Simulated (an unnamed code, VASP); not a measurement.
## MoCl2 (2H MoCl2 monolayer): VASP beside the unnamed code

Aim: how closely do two programs agree when they are given the same cell, functional and k mesh? Of the first pair: The structure shown is the end of the unnamed-code relaxation below.

Method: plane waves, with VASP 6.6.1 beside it; PBE, in the unnamed code.

## Step 1: Starting point

The cell holds 3 atoms: 1 Mo and 2 Cl. Cell: a = 3.138 Å, b = 3.138 Å, c = 16.320 Å, α = 90.0°, β = 90.0°, γ = 120.0°. As first built, before any earlier steps moved the atoms or strained the cell (in the runner's words): own sheet built from covalent radii; start for a relaxation. Vacuum lies along c.

## Step 2: unnamed code: relaxation, PBE

The unnamed code runs on its default PAW (the set named soft_2) files.

This run makes the geometry at which the two programs are then compared.

input.yaml

```yaml
crystal:
  lattice:
    - [3.1546225185, 0.0, 0.0]
    - [-1.5773112592, 2.7319832404, 0.0]
    - [0.0, 0.0, 16.32]
  atoms:
    - { symbol: Mo, position: [0.0, 0.0, 0.5], spin: 2.0 }
    - { symbol: Cl, position: [0.3333333333, 0.6666666667, 0.6082419253] }
    - { symbol: Cl, position: [0.3333333333, 0.6666666667, 0.3917580747] }
magnetization:
  spin_polarized: true
kpoints:
  mp_grid: { grid: [9, 9, 1] }
scf:
  occupations: { method: fermi_dirac, width: 0.05 }
  max_iter: 100
hamiltonian:
  xc: pbe
relax:
  adjacent_minimum: "off"
  f_tol: 0.01
  max_steps: 60
  cell: { fix: [c, alpha, beta] }
```

Launch:

```console
dft run input.yaml --threads 4 --pin off --max-ram 10240MiB --backend cpu --events-out ev --progress --plain --runs-dir out
```

Numbers of over 12 decimals in the logs are rounded to 6 here.

The log of the run:

```text
Engine: dft, aarch64-unknown-linux-gnu
Pseudopotentials: kind: paw
Pseudopotential: Mo, paw, valence charge 14, recommended cutoff 420 eV (normal), Mo.paw
Pseudopotential: Cl, paw, valence charge 7, recommended cutoff 420 eV (normal), Cl.paw
Functional definition: PBE
  parameter kappa = 0.804
  parameter beta = 0.066725
  exchange = pbe_x(kappa = kappa, mu = beta*pi^2/3)
  correlation = pbe_c(beta = beta)
Crystal: 3 atoms, lattice volume = 140.652 Å³
Basis set: ecut = 420 eV, 2731 PW (Γ), exchange–correlation on 48×48×240 points (8 copies of the dense FFT grid, shifted against one another)
Bands: 19, of which v1, the nominal top of the filled ones, is band 14 counted from 1 (13 counted from 0)
Symmetry: 12 space group operations
Space group: P-6m2 (ITA 187), of the structure as read, at distance tolerance 5.2e-5 Å
Magnetic group: BNS 187.209 (UNI 1439), of the structure as read, at distance tolerance 5.2e-5 Å
k-points: 12 of 81 (time reversal used)
Non-local potential: Mo, projectors of the file, l = 0: 3, l = 1: 2, l = 2: 2, l = 3: 1
Non-local potential: Cl, projectors of the file, l = 0: 2, l = 1: 2, l = 2: 2
PAW form: soft (Blöchl's): semilocal exchange-correlation on the pseudo side does not see the compensation charge
PAW one-centre angular grid: Mo, 590 points (default); XC on 64 Gauss nodes
PAW one-centre angular grid: Cl, 110 points (default); XC on 64 Gauss nodes
Initial density: superposition of atomic densities (neutral atoms: chi_scale 0, normalization atom)
Starting moments: Σ|m| = 2 μB on 1 of 3 sites
Initial wavefunctions: pseudopotential atomic-orbital guess
Functional: x = pbe(κ = 0.804, μ = 0.219515), c = pbe(β = 0.066725)
SCF iter   1: F=—  HF=-7115.962282 eV  |F-HF|=—  |Δ(HF+E_count)|=         —  Δρ=1.98e-2 (↑1.98e-2 ↓1.40e-2)  dr2=1.84e0  dr2_m=4.90e-2  M=1.520 μB ∫|m|=1.533 μB  β_m=0.30  ethr=3.10e-3  ⟨swp⟩=8.8  Hψ=2825  notcnv=0
Mixer restart at iter 1: flushing history
preconditioner: auto → LDOS  [metal: Δε(μ)=0.033 eV  Ē_g=10.273 eV  σ=0.050 eV  W_gap=0.16  n_scr=10 (ndim 8)  ℏωp=14.0 eV  f_vac=0.578  D(μ)=4.51/eV (n_scr^D=30)]
spin=Collinear: LDOS preconditioning applied to the charge; magnetization (m = ρ↑ − ρ↓) channel mixes plain (no charge-response kernel on spin).
SCF iter   2: F=—  HF=-7115.653559 eV  |F-HF|=—  |Δ(HF+E_count)|=   3.09e-1  Δρ=1.44e-2 (↑1.44e-2 ↓9.94e-3)  dr2=9.10e-1  dr2_m=3.23e-2  M=1.435 μB ∫|m|=1.458 μB  β_m=0.59  ethr=3.10e-3  ⟨swp⟩=2.4  Hψ=831  notcnv=0  defer=3
SCF iter   3: F=—  HF=-7115.622329 eV  |F-HF|=—  |Δ(HF+E_count)|=   3.12e-2  Δρ=4.02e-3 (↑4.02e-3 ↓3.81e-3)  dr2=1.46e-2  dr2_m=1.21e-2  M=1.143 μB ∫|m|=1.171 μB  β_m=0.73  ethr=3.10e-3  ⟨swp⟩=2.0  Hψ=845  notcnv=0  defer=3
SCF iter   4: F=—  HF=-7115.717013 eV  |F-HF|=—  |Δ(HF+E_count)|=         —  Δρ=4.99e-3 (↑4.99e-3 ↓4.85e-3)  dr2=7.75e-3  dr2_m=2.91e-2  M=0.832 μB ∫|m|=0.847 μB  β_m=0.73  ethr=5.21e-5  ⟨swp⟩=2.8  Hψ=1073  notcnv=0
SCF iter   5: F=—  HF=-7115.714906 eV  |F-HF|=—  |Δ(HF+E_count)|=   2.11e-3  Δρ=2.56e-3 (↑2.14e-3 ↓2.56e-3)  dr2=2.64e-3  dr2_m=6.72e-3  M=0.756 μB ∫|m|=0.765 μB  β_m=0.86  ethr=2.77e-5  ⟨swp⟩=2.0  Hψ=837  notcnv=0
SCF iter   6: F=—  HF=-7115.715215 eV  |F-HF|=—  |Δ(HF+E_count)|=   3.09e-4  Δρ=7.84e-4 (↑7.84e-4 ↓6.97e-4)  dr2=1.82e-4  dr2_m=6.37e-4  M=0.659 μB ∫|m|=0.664 μB  β_m=0.84  ethr=9.43e-6  ⟨swp⟩=2.0  Hψ=876  notcnv=0
SCF iter   7: F=—  HF=-7115.715288 eV  |F-HF|=—  |Δ(HF+E_count)|=   7.36e-5  Δρ=2.85e-4 (↑2.85e-4 ↓2.12e-4)  dr2=2.65e-5  dr2_m=7.12e-5  M=0.624 μB ∫|m|=0.627 μB  β_m=0.92  ethr=6.52e-7  ⟨swp⟩=3.0  Hψ=860  notcnv=0
SCF iter   8: F=—  HF=-7115.715307 eV  |F-HF|=—  |Δ(HF+E_count)|=   1.84e-5  Δρ=3.42e-5 (↑3.39e-5 ↓3.42e-5)  dr2=3.16e-6  dr2_m=8.89e-7  M=0.603 μB ∫|m|=0.606 μB  β_m=0.95  ethr=9.46e-8  ⟨swp⟩=2.4  Hψ=862  notcnv=0
SCF iter   9: F=—  HF=-7115.715306 eV  |F-HF|=—  |Δ(HF+E_count)|=   3.70e-7  Δρ=1.34e-5 (↑1.22e-5 ↓1.34e-5)  dr2=1.47e-7  dr2_m=1.54e-7  M=0.601 μB ∫|m|=0.604 μB  β_m=0.93  ethr=1.13e-8  ⟨swp⟩=2.8  Hψ=978  notcnv=0
SCF iter  10: F=—  HF=-7115.715306 eV  |F-HF|=—  |Δ(HF+E_count)|=   6.39e-8  Δρ=2.27e-6 (↑2.27e-6 ↓1.42e-6)  dr2=4.87e-9  dr2_m=3.40e-9  M=0.602 μB ∫|m|=0.605 μB  β_m=0.92  ethr=5.24e-10  ⟨swp⟩=2.1  Hψ=821  notcnv=0
SCF iter  11: F=—  HF=-7115.715306 eV  |F-HF|=—  |Δ(HF+E_count)|=   2.05e-9  Δρ=9.36e-7 (↑9.36e-7 ↓8.69e-7)  dr2=1.50e-10  dr2_m=1.01e-9  M=0.602 μB ∫|m|=0.605 μB  β_m=0.96  ethr=1.74e-11  ⟨swp⟩=2.6  Hψ=886  notcnv=0
SCF iter  12: F=-7115.715306 eV  HF=-7115.715306 eV  |F-HF|=2.73e-11  |Δ(HF+E_count)|=  1.82e-11  Δρ=1.13e-7 (↑1.13e-7 ↓7.50e-8)  dr2=5.77e-12  dr2_m=1.03e-11  M=0.602 μB ∫|m|=0.605 μB  ethr=1.00e-12  ⟨swp⟩=1.0  Hψ=1410  notcnv=0
SCF 1 converged in 12 iterations: F = -7115.715306 eV  dr2 = 5.77e-12
  greatest PAW one-centre occupation: 0.998 electrons in one spin orbital (limit 2), on the Mo atom at site 0 (counted from 0), in its partial waves of l = 0
relax step   1: F+E_penalty+E_count = -7115.71530646 eV  Δ(F+E_penalty+E_count) = +0.000e0 eV  max|allowed force component| = 1.995e-2 eV/Å  Δτ_max = 0.0000 Å  P = -0.123 GPa  Ω = 140.652 Å³  fix = [c, alpha, beta]  reactions: c +0.078 GPa  (12 SCF iters, dr2 threshold 1.00e-7 eV, accepted)
[...]
relax step   2: F+E_penalty+E_count = -7115.71661285 eV  Δ(F+E_penalty+E_count) = -1.306e-3 eV  max|allowed force component| = 1.791e-3 eV/Å  Δτ_max = 0.0106 Å  P = +0.007 GPa  Ω = 139.146 Å³  energy of the carried Pulay correction = +5.157e-5 eV  fix = [c, alpha, beta]  reactions: c +0.005 GPa  (9 SCF iters, dr2 threshold 1.25e-7 eV, accepted)
[...]
relax step   3: F+E_penalty+E_count = -7115.71656831 eV  Δ(F+E_penalty+E_count) = +4.454e-5 eV  max|allowed force component| = 1.803e-3 eV/Å  Δτ_max = 0.0000 Å  P = +0.007 GPa  Ω = 139.146 Å³  fix = [c, alpha, beta]  reactions: c +0.007 GPa  stress off target by 6.71e-3 GPa on what of the cell is left free  SCF on the basis re-selected at this cell (its energy is not comparable with the rows above)  (5 SCF iters)
basis re-selected at this cell: Δ(F+E_penalty+E_count) = +4.454e-5 eV, ΔP = +0.000 GPa vs the last step (what re-selecting the basis moved, of the pressure what is left beyond the Pulay correction that the steps carried, after the strain that the cell walked since its last selection, with what the two solves' SCF thresholds leave and, on support functions, any second-order correction that the steps lacked; it is no m [...]
SCF converged after 5 iterations
Magnetization: 0.5437 μB (14.2719 up, 13.7281 down)
Absolute magnetization: 0.5466 μB (∫|ρ↑−ρ↓|, with the PAW one-centre terms)
Spin contamination: 0.0013 ħ² per cell (⟨S²⟩ above its minimum at these occupations)
Per-site moments (μB) at R_I (Å): [(0.383047, 1.046799), (0.023241, 1.046799), (0.023241, 1.046799)]
Free energy (F): -7115.716568 eV
Harris-Foulkes:  -7115.716568 eV  (|F-HF|=1.06e-10)
Internal energy: -7115.686606 eV  (E = F + TS)
E sigma→0 (E₀):  -7115.701587 eV
Entropy (-TS):   -0.029962 eV (-9.987 meV/atom)
Fermi energy:    2.187125 eV
--- Per-component energies (eV) ---
  E_band       = -429.014924
  E_kinetic    = 763.685623
  E_local      = -12925.696961  (includes V_loc(G=0)·N_el)
  E_nonlocal   = 201.556289
  E_hartree    = 6070.328261
  E_xc         = -396.482911
  E_vxc        = -471.514117  (∫ρ·V_xc dr)
  E_paw        = -4519.990890  (= ΣΔE_a)
  E_vpaw       = -137.702662  (= ΣTr[D̂ρ^β])
  E_aug_tail   = 0.000222  (compensation charges beyond the density's cutoff)
  E_ewald      = 3690.913760
  E_smearing   = -0.029962  (= −TS)
  E_closure    = 0.000000  (closes the sum)
  Σ components = -7115.716568   (vs F -7115.716568, Δ=0.00e0)
--- Forces (eV/Å), atoms counted from 1 ---
  atom   1  Mo    -0.00000000     0.00000000     0.00000000
  atom   2  Cl    -0.00000000    -0.00000000     0.00180348
  atom   3  Cl    -0.00000000    -0.00000000    -0.00180348
  max |Σ_I F_I| component: 2.78e-17 eV/Å
--- Stress (GPa, compression-positive) ---
        0.006713      -0.000000       0.000000
       -0.000000       0.006713       0.000000
        0.000000       0.000000       0.007481
  P = ⅓ Tr σ = 0.0070 GPa (0.070 kbar)
--- Relaxed structure (2 steps of the walk, 2 accepted, 1 SCFs on fresh bases) ---
  F+E_penalty+E_count = -7115.71656831 eV   max|allowed force component| = 1.803e-3 eV/Å   (the final SCF, on the basis selected at the relaxed cell)
  cell:  # Å, volume = 139.1458 Å³
    - [3.137687, -2.8712625000431278e-11, 0.0]
    - [-1.568843, 2.717317, 0.0]
    - [0.0, 0.0, 16.32]
  atoms:
    - { symbol: Mo, position: [0.0, -2.8783559898885975e-17, 0.5] }
    - { symbol: Cl, position: [0.333333, 0.666667, 0.608893] }
    - { symbol: Cl, position: [0.333333, 0.666667, 0.391107] }
```

Run time: 6.4 s. Hardware: 4 threads of Arm Neoverse V1, shared host; peak memory 0.44 GiB.

Reading the cycles: dr2 is the Hartree energy of the density residual (eV), the measure of convergence; HF is the Harris–Foulkes estimate of the energy, which meets the free energy F at convergence.

## Step 3: VASP: single point, PBE, cell relaxed in part, pair 1

The same cell, functional, mesh and smearing now go to VASP, with its own data sets.

Lines of VASP's logs that name or quote its potential files are left out.

INCAR

```
SYSTEM = MoCl2
PREC = Accurate
ENCUT = 500
EDIFF = 1E-06
NELM = 200
ISMEAR = -1
SIGMA = 0.05
LREAL = .FALSE.
ALGO = Normal
GGA = PE
NBANDS = 22
ISPIN = 2
MAGMOM = 0.38 0.02 0.02
LASPH = .TRUE.
LMAXMIX = 4
LORBIT = 11
LWAVE = .FALSE.
LCHARG = .FALSE.
ISIF = 2
GGA_COMPAT = .FALSE.
```

POSCAR

```
MoCl2
1.0
    3.1376869375      0.0000000000      0.0000000000
   -1.5688434687      2.7173165970      0.0000000000
    0.0000000000      0.0000000000     16.3200000000
Mo Cl
1 2
Direct
    0.0000000000      0.0000000000      0.5000000000
    0.3333333333      0.6666666667      0.6088930380
    0.3333333333      0.6666666667      0.3911069620
```

KPOINTS

```
Automatic mesh
0
Gamma
9 9 1
0 0 0
```

PAW data sets: Mo_sv and Cl (PBE family, release 64).

Launch:

```console
mpirun -np 1 vasp_std
```

The log of the run:

```text
[banner, memory and clock lines left out]
running    1 mpi-ranks, on    1 nodes
 distrk:  each k-point on    1 cores,    1 groups
 distr:  one band on    1 cores,    1 groups

 POSCAR found type information on POSCAR MoCl
 POSCAR found :  2 types and       3 ions
 LDA part: xc-table for (Slater+PW92), standard interpolation
 POSCAR, INCAR and KPOINTS ok, starting setup
 FFT: planning ... GRIDC
 FFT: planning ... GRID_SOFT
 FFT: planning ... GRID
 WAVECAR not read
 entering main loop
       N       E                     dE             d eps       ncg     rms          rms(c)
DAV:   1     0.196846932625E+03    0.19685E+03   -0.14413E+04  1296   0.101E+03
DAV:   2    -0.173720530782E+01   -0.19858E+03   -0.19171E+03  1366   0.253E+02
DAV:   3    -0.157618018686E+02   -0.14025E+02   -0.13668E+02  1292   0.611E+01
DAV:   4    -0.160521771355E+02   -0.29038E+00   -0.28948E+00  1400   0.934E+00
DAV:   5    -0.160578930265E+02   -0.57159E-02   -0.57145E-02  1352   0.126E+00    0.164E+01
DAV:   6    -0.153634157617E+02    0.69448E+00   -0.28770E+00  1242   0.107E+01    0.754E+00
DAV:   7    -0.152986922466E+02    0.64724E-01   -0.59545E-01  1212   0.468E+00    0.295E+00
DAV:   8    -0.152860772862E+02    0.12615E-01   -0.11172E-01  1200   0.211E+00    0.114E+00
DAV:   9    -0.152956315806E+02   -0.95543E-02   -0.97830E-03  1310   0.544E-01    0.452E-01
DAV:  10    -0.152997213404E+02   -0.40898E-02   -0.27480E-03  1200   0.342E-01    0.200E-01
DAV:  11    -0.152948671963E+02    0.48541E-02   -0.47130E-04  1208   0.131E-01    0.945E-02
DAV:  12    -0.152935118976E+02    0.13553E-02   -0.96658E-05  1278   0.470E-02    0.796E-02
DAV:  13    -0.152940558735E+02   -0.54398E-03   -0.10637E-04  1270   0.567E-02    0.702E-02
DAV:  14    -0.152966626487E+02   -0.26068E-02   -0.28256E-04  1192   0.939E-02    0.612E-02
[...]
DAV:  18    -0.153003018424E+02   -0.32732E-03   -0.18448E-05  1242   0.169E-02    0.961E-03
DAV:  19    -0.153008632398E+02   -0.56140E-03   -0.48384E-05  1288   0.247E-02    0.622E-03
DAV:  20    -0.153008932801E+02   -0.30040E-04   -0.43711E-06  1218   0.957E-03    0.398E-03
DAV:  21    -0.153009035476E+02   -0.10268E-04   -0.17588E-06  1166   0.657E-03    0.223E-03
DAV:  22    -0.153009123775E+02   -0.88299E-05   -0.22883E-06  1218   0.483E-03    0.108E-03
DAV:  23    -0.153009140962E+02   -0.17187E-05   -0.22009E-07   986   0.182E-03    0.911E-04
DAV:  24    -0.153009164014E+02   -0.23051E-05   -0.26647E-07  1022   0.169E-03    0.570E-04
DAV:  25    -0.153009171776E+02   -0.77618E-06   -0.77014E-08   876   0.102E-03
   1 F= -.15300917E+02 E0= -.15285996E+02  d E =-.298427E-01  mag=     0.5588
```

Parts of OUTCAR (step 3):

```text
ion  position               nearest neighbor table
   1  0.000  0.000  0.500-   2 2.54   3 2.54   2 2.54   3 2.54   2 2.54   3 2.54
   2  0.333  0.667  0.609-   1 2.54   1 2.54   1 2.54
   3  0.333  0.667  0.391-   1 2.54   1 2.54   1 2.54

  LATTYP: Found a hexagonal cell.
 ALAT       =     3.1376869375
 C/A-ratio  =     5.2012837243

 Subroutine GETGRP returns: Found 12 space group operations
 (whereof 12 operations were pure point group operations)

The static configuration has the point symmetry D_3h.

 Found     12 irreducible k-points:

   k-points           NKPTS =     12   k-points in BZ     NKDIM =     12   number of bands    NBANDS=     22

   dimension x,y,z NGX =    24 NGY =   24 NGZ =  120
   dimension x,y,z NGXF=    48 NGYF=   48 NGZF=  240

   ENCUT  =  500.0 eV  36.75 Ry    6.06 a.u.   5.72  5.72 29.76*2*pi/ulx,y,z

   NELECT =      28.0000    total number of electrons

 k-points in reciprocal lattice and weights: Automatic mesh
   0.00000000  0.00000000  0.00000000       0.012
   0.11111111  0.00000000  0.00000000       0.074
   0.22222222  0.00000000  0.00000000       0.074
   0.33333333  0.00000000  0.00000000       0.074
   0.44444444  0.00000000  0.00000000       0.074
   0.11111111  0.11111111  0.00000000       0.074
   0.22222222  0.11111111  0.00000000       0.148
   0.33333333  0.11111111  0.00000000       0.148
   0.44444444  0.11111111  0.00000000       0.074
   0.22222222  0.22222222  0.00000000       0.074
   0.33333333  0.22222222  0.00000000       0.148
   0.33333333  0.33333333  0.00000000       0.025

 average (electrostatic) potential at core
       1 -82.0980       2 -97.0780       3 -97.0780

 E-fermi :   0.8122

 spin component 1
 k-point     1 :       0.0000    0.0000    0.0000
  band No.  band energies     occupation
    ...
     13      -2.1660      1.00000
     14       0.1397      1.00000
     15       0.1397      1.00000
     16       0.7590      0.74339
     17       0.7590      0.74339
     18       3.2724      0.00000
     19       4.3551      0.00000
     20       4.4983      0.00000
     21       6.0484      0.00000
     22       6.8742      0.00000

 k-point     2 :       0.1111    0.0000    0.0000
  band No.  band energies     occupation
    ...
     12      -3.4095      1.00000
     13      -2.0846      1.00000
     14      -0.0625      1.00000
     15       0.2140      0.99999
     16       0.7279      0.84369
     17       0.9237      0.09704
     18       3.7479      0.00000
     19       4.6240      0.00000
     20       4.8196      0.00000
     21       6.3163      0.00000
    ...

 k-point     3 :       0.2222    0.0000    0.0000
  band No.  band energies     occupation
    ...
     11      -3.8840      1.00000
     12      -3.4677      1.00000
     13      -2.0520      1.00000
     14      -0.1268      1.00000
     15       0.5458      0.99516
     16       0.8633      0.26440
     17       1.2270      0.00025
     18       4.5268      0.00000
     19       5.3371      0.00000
     20       5.4876      0.00000
    ...

 k-point     4 :       0.3333    0.0000    0.0000
  band No.  band energies     occupation
    ...
     10      -4.8966      1.00000
     11      -4.3262      1.00000
     12      -3.5124      1.00000
     13      -2.1664      1.00000
     14       0.4735      0.99886
     15       1.1393      0.00144
     16       1.1917      0.00050
     17       1.4391      0.00000
     18       4.8839      0.00000
     19       6.1566      0.00000
    ...

 k-point     5 :       0.4444    0.0000    0.0000
  band No.  band energies     occupation
    ...
      9      -5.7855      1.00000
     10      -5.0124      1.00000
     11      -4.5782      1.00000
     12      -3.5745      1.00000
     13      -2.1566      1.00000
     14       1.2175      0.00030
     15       1.3261      0.00003
     16       1.5258      0.00000
     17       1.8029      0.00000
     18       4.9156      0.00000
    ...

 k-point     6 :       0.1111    0.1111    0.0000
  band No.  band energies     occupation
    ...
     12      -3.5518      1.00000
     13      -1.9941      1.00000
     14      -0.2729      1.00000
     15       0.4919      0.99835
     16       0.7818      0.64713
     17       1.1643      0.00087
     18       4.3670      0.00000
     19       5.1115      0.00000
     20       5.3284      0.00000
     21       6.7543      0.00000
    ...

  Total       -0.0091624     -0.0091624      0.0219824     -0.0000000     -0.0000000      0.0000000
  in kB       -0.1054992     -0.1054992      0.2531136     -0.0000000     -0.0000000      0.0000000
  external PRESSURE =       0.0140384 kB  Pullay stress =       0.0000000 kB

  energy-cutoff  :      500.00
  volume of cell :      139.15
      direct lattice vectors                 reciprocal lattice vectors
     3.137686937  0.000000000  0.000000000     0.318706111  0.184005059  0.000000000
    -1.568843469  2.717316597  0.000000000     0.000000000  0.368010117  0.000000000
     0.000000000  0.000000000 16.320000000     0.000000000  0.000000000  0.061274510

 POSITION                                       TOTAL-FORCE (eV/Angst)
 -----------------------------------------------------------------------------------
      0.00000      0.00000      8.16000        -0.000000     -0.000000      0.000000
     -0.00000      1.81154      9.93713         0.000000     -0.000000      0.015956
     -0.00000      1.81154      6.38287         0.000000      0.000000     -0.015956
 -----------------------------------------------------------------------------------
    total drift:                                0.000000     -0.000000     -0.000000

  FREE ENERGIE OF THE ION-ELECTRON SYSTEM (eV)
  ---------------------------------------------------
  free  energy   TOTEN  =       -15.3009171776 eV

  energy  without entropy=      -15.2710744666  energy(sigma->0) =      -15.28599582

 total charge
# of ion       s       p       d       tot
------------------------------------------
    1        2.205   6.120   3.871  12.196
    2        1.609   3.486   0.000   5.095
    3        1.609   3.486   0.000   5.095
--------------------------------------------------
tot          5.423  13.093   3.871  22.386

 magnetization (x)
# of ion       s       p       d       tot
------------------------------------------
    1        0.002   0.004   0.448   0.454
    2        0.002   0.014   0.000   0.016
    3        0.002   0.014   0.000   0.016
--------------------------------------------------
tot          0.006   0.033   0.448   0.486

[... 6 further parts left out ...]
```

The cell holds one magnetic atom, so no antiferromagnetic order fits into it.

## Step 4: Side by side

Known differences besides the potentials themselves: VASP starts from the moments at which the unnamed code ended; the cutoff is 420 eV in the unnamed code and 500 eV in VASP; the unnamed code's pressure holds a Pulay correction, VASP's none; site moments are counted in spheres of each program's own size. Total energies have different zeros and are not compared.

Compared:

| quantity | unnamed code | VASP | difference |
| --- | --- | --- | --- |
| pressure (GPa) | 0.01 | 0.00 | +0.01 |
| total moment (μB) | 0.54 | 0.56 | -0.02 |
| moment on Mo1 (μB) | 0.38 | 0.45 | -0.07 |

The largest component of a force difference here is 14 meV/Å. Where the cell holds vacuum, a pressure given here is an average over it and none of the material.

(Part 1 of 2 ends here.)

[Lines on the potential files, build, host, timing and source positions are cut from VASP's logs without a mark.]

[Logs are printed without paths, hosts, clocks, repeated set-up lines and the standing remarks that a program may print on its own settings, such as how far it seeks lower states.]

[Hosts, paths, dates, database ids (printed as entryN), source tags and the programs' standing remarks are cut or masked in the printed files.]

[VASP runs that did not converge can be left out without a line of their own.]
